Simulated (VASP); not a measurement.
Calculation: PBE GGA, VASP's PBE PAW potentials (set 64) (plane waves; VASP).

VASP ran on this input.

**KPOINTS**
```
kpoints
0
gamma
 6 6 2
0 0 0
```

### INCAR
```
! general
SYSTEM   =  MoSe2
PREC     =  Accurate
ENCUT    =  400
LREAL    =  F   ! projection in real space or not
LASPH    =  T

! electronic loop
EDIFF    =  1E-6
NELM     =  100   ! most electronic steps
ALGO     =  Normal   ! blocked Davidson
LMAXMIX  =  4   ! l cut-off of mixed one-centre charges

! smearing
ISMEAR   =  0
SIGMA    =  0.05

! functional
GGA      =  PE

! output
LWAVE    =  T
LCHARG   =  F
```

POSCAR:
```
MoSe2
1
    3.3204520800     0.0000000000     0.0000000000
   -1.6602260401     2.8755957201     0.0000000000
    0.0000000000     0.0000000000    14.3824401206
Mo Se
2 4
Direct
  0.0000000000   0.0000000000   0.2500000000
  0.0000000000   0.0000000000   0.7500000000
  0.3333330000   0.6666670000   0.3661930459
  0.6666670000   0.3333330000   0.6338069541
  0.6666670000   0.3333330000   0.8661930459
  0.3333330000   0.6666670000   0.1338069541
```

POTCAR, in this order: Mo_sv Se (PBE.64 set). Program: vasp_std.

Output

File OSZICAR:
```
       N       E                     dE             d eps       ncg     rms          rms(c)
DAV:   1     0.357063843834E+03    0.35706E+03   -0.25523E+04  1060   0.125E+03
DAV:   2    -0.204594956184E+02   -0.37752E+03   -0.36828E+03  1091   0.330E+02
DAV:   3    -0.415281826985E+02   -0.21069E+02   -0.20907E+02  1108   0.652E+01
DAV:   4    -0.420256830964E+02   -0.49750E+00   -0.49603E+00  1068   0.953E+00
DAV:   5    -0.420391813469E+02   -0.13498E-01   -0.13492E-01  1190   0.142E+00    0.241E+01
DAV:   6    -0.407939942722E+02    0.12452E+01   -0.18255E+01   971   0.213E+01    0.746E+00
DAV:   7    -0.403258906649E+02    0.46810E+00   -0.11366E+01  1003   0.149E+01    0.662E+00
DAV:   8    -0.399644045906E+02    0.36149E+00   -0.15562E+00  1145   0.634E+00    0.158E+00
DAV:   9    -0.399663522021E+02   -0.19476E-02   -0.14773E-01  1097   0.184E+00    0.916E-01
DAV:  10    -0.399622634011E+02    0.40888E-02   -0.29305E-02  1144   0.976E-01    0.142E-01
DAV:  11    -0.399626783571E+02   -0.41496E-03   -0.11790E-03  1061   0.181E-01    0.498E-02
DAV:  12    -0.399627410822E+02   -0.62725E-04   -0.28850E-04  1081   0.986E-02    0.138E-02
DAV:  13    -0.399627750124E+02   -0.33930E-04   -0.58735E-05  1043   0.389E-02    0.111E-02
DAV:  14    -0.399627786508E+02   -0.36384E-05   -0.11729E-05  1013   0.177E-02    0.236E-03
DAV:  15    -0.399627789459E+02   -0.29511E-06   -0.65493E-07   731   0.401E-03
   1 F= -.39962779E+02 E0= -.39962779E+02  d E =-.115745E-15
```

OUTCAR:
```
------------------------ aborting loop because EDIFF is reached ----------------------------------------
  FORCE on cell =-STRESS in cart. coord.  units (eV):
  Direction    XX          YY          ZZ          XY          YZ          ZX
  --------------------------------------------------------------------------------------
  Total       -0.0548215     -0.0548215      0.0004706      0.0000000     -0.0000000      0.0000000
  in kB       -0.6395935     -0.6395935      0.0054901      0.0000000     -0.0000000      0.0000000
  external PRESSURE =      -0.4245656 kB  Pullay stress =       0.0000000 kB
  volume of cell :      137.33
      direct lattice vectors                 reciprocal lattice vectors
     3.320452080  0.000000000  0.000000000     0.301163810  0.173877015  0.000000000
    -1.660226040  2.875595720  0.000000000     0.000000000  0.347754030  0.000000000
     0.000000000  0.000000000 14.382440121     0.000000000  0.000000000  0.069529231
  FREE ENERGIE OF THE ION-ELECTRON SYSTEM (eV)
  ---------------------------------------------------
  free  energy   TOTEN  =       -39.9627789459 eV

  energy  without entropy=      -39.9627789459  energy(sigma->0) =      -39.96277895
```
(Selected blocks of OUTCAR.)

Without a dispersion term in the relaxation, distances and binding between the weakly bound layers, chains or molecules are unreliable, and so is what depends on them.

The structure comes from a computed database's MoSe2 entry (P6_3/mmc); how it stands against other phases isn't given here. It was relaxed first.
